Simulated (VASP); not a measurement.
Computed with PBE GGA, VASP's PBE PAW potentials (set 64) (plane waves; VASP).

A VASP calculation is set up with these files.

POSCAR:
```
Ca
2.84580
  0.0000000000   1.0000000000   1.0000000000
  1.0000000000   0.0000000000   1.0000000000
  1.0000000000   1.0000000000   0.0000000000
Ca
1
Cart
  0.0000000000   0.0000000000   0.0000000000
```

File KPOINTS:
```
Automatic
0
Gamma
 8 8 8
```

INCAR:
```
! general
SYSTEM = Ca
PREC   = Accurate
ENCUT  = 400
LREAL  = .FALSE.   ! projection in real space or not
LASPH  = .TRUE.   ! aspherical one-centre terms

! electronic loop
EDIFF  = 1E-6   ! SCF stop (eV)
NELM   = 100   ! most electronic steps
ALGO   = Normal   ! blocked Davidson

! smearing
ISMEAR = 1
SIGMA  = 0.1   ! width (eV)

! functional
GGA    = PE   ! PBE

! ions
ISIF   = 2   ! forces and stress, cell fixed

! output
LWAVE  = .FALSE.
LCHARG = .FALSE.
```

POTCAR, in this order: Ca_sv (PBE.64 set). Program: vasp_std.

Output of the run:

### OSZICAR
```
       N       E                     dE             d eps       ncg     rms          rms(c)
DAV:   1     0.560221659342E+02    0.56022E+02   -0.44483E+03   522   0.817E+02
DAV:   2    -0.661180837371E+00   -0.56683E+02   -0.56489E+02   544   0.212E+02
DAV:   3    -0.189217487247E+01   -0.12310E+01   -0.12056E+01   867   0.310E+01
DAV:   4    -0.191647685317E+01   -0.24302E-01   -0.24287E-01   712   0.363E+00
DAV:   5    -0.191716619176E+01   -0.68934E-03   -0.68903E-03   885   0.372E-01    0.225E+00
DAV:   6    -0.191284224167E+01    0.43240E-02   -0.11402E-02   699   0.132E+00    0.138E+00
DAV:   7    -0.191263317960E+01    0.20906E-03   -0.16925E-02   647   0.177E+00    0.100E-01
DAV:   8    -0.191222111930E+01    0.41206E-03   -0.21256E-03   636   0.482E-01    0.200E-02
DAV:   9    -0.191223909894E+01   -0.17980E-04   -0.14629E-04   846   0.887E-02    0.678E-03
DAV:  10    -0.191223934821E+01   -0.24927E-06   -0.94349E-06   724   0.349E-02
   1 F= -.19122393E+01 E0= -.19116368E+01  d E =-.180770E-02
```

**OUTCAR**
```
------------------------ aborting loop because EDIFF is reached ----------------------------------------
  FORCE on cell =-STRESS in cart. coord.  units (eV):
  Direction    XX          YY          ZZ          XY          YZ          ZX
  --------------------------------------------------------------------------------------
  Total       -0.3910879     -0.3910879     -0.3910879     -0.0000000      0.0000000      0.0000000
  in kB      -13.5938294    -13.5938294    -13.5938294     -0.0000000      0.0000000      0.0000000
  external PRESSURE =     -13.5938294 kB  Pullay stress =       0.0000000 kB
  volume of cell :       46.09
      direct lattice vectors                 reciprocal lattice vectors
     0.000000000  2.845800000  2.845800000    -0.175697519  0.175697519  0.175697519
     2.845800000  0.000000000  2.845800000     0.175697519 -0.175697519  0.175697519
     2.845800000  2.845800000  0.000000000     0.175697519  0.175697519 -0.175697519
 POSITION                                       TOTAL-FORCE (eV/Angst)
 -----------------------------------------------------------------------------------
      0.00000      0.00000      0.00000        -0.000000     -0.000000     -0.000000
 -----------------------------------------------------------------------------------
    total drift:                               -0.000000     -0.000000     -0.000000
  FREE ENERGIE OF THE ION-ELECTRON SYSTEM (eV)
  ---------------------------------------------------
  free  energy   TOTEN  =        -1.9122393482 eV

  energy  without entropy=       -1.9104316446  energy(sigma->0) =       -1.91163678
```
(Selected blocks of OUTCAR.)

File OUTCAR:
```
 val. band max:        1.5285019865   @ k =  -0.3750   0.2500   0.1250

 cond. band min:       1.6239728509   @ k =   0.5000   0.1250   0.0000


 Fermi energy:         1.5652044342

 k-point     1 :       0.0000    0.0000    0.0000
  band No.  band energies     occupation
      1     -40.5941      2.00000
      2     -21.5196      2.00000
      3     -21.5196      2.00000
      4     -21.5196      2.00000
      5      -2.2447      2.00000
      6       3.8430      0.00000
      7       3.8430      0.00000
      8       3.8430      0.00000
      9       4.8058      0.00000

 k-point     2 :       0.1250    0.0000    0.0000
  band No.  band energies     occupation
      1     -40.5928      2.00000
      2     -21.5342      2.00000
      3     -21.5216      2.00000
      4     -21.5216      2.00000
      5      -1.9977      2.00000
      6       3.5927      0.00000
      7       3.9249      0.00000
      8       3.9249      0.00000
      9       4.7429      0.00000

 k-point     3 :       0.2500    0.0000    0.0000
  band No.  band energies     occupation
      1     -40.5896      2.00000
      2     -21.5694      2.00000
      3     -21.5266      2.00000
      4     -21.5266      2.00000
      5      -1.2911      2.00000
      6       2.9910     -0.00000
      7       3.9657      0.00000
      8       3.9657      0.00000
      9       4.8185      0.00000

 k-point     4 :       0.3750    0.0000    0.0000
  band No.  band energies     occupation
      1     -40.5865      2.00000
      2     -21.6043      2.00000
      3     -21.5316      2.00000
      4     -21.5316      2.00000
      5      -0.2432      2.00000
      6       2.1853     -0.00000
      7       3.8205      0.00000
      8       3.8205      0.00000
      9       5.1987      0.00000

 k-point     5 :       0.5000    0.0000    0.0000
  band No.  band energies     occupation
      1     -40.5852      2.00000
      2     -21.6186      2.00000
      3     -21.5336      2.00000
...
```

The crystal is elemental Ca in the fcc structure. It is a metal: the valence band maximum and conduction band minimum in the output are only the nearest levels below and above the Fermi energy on this k-mesh, not the edges of a band gap. The cell was not relaxed at this level.
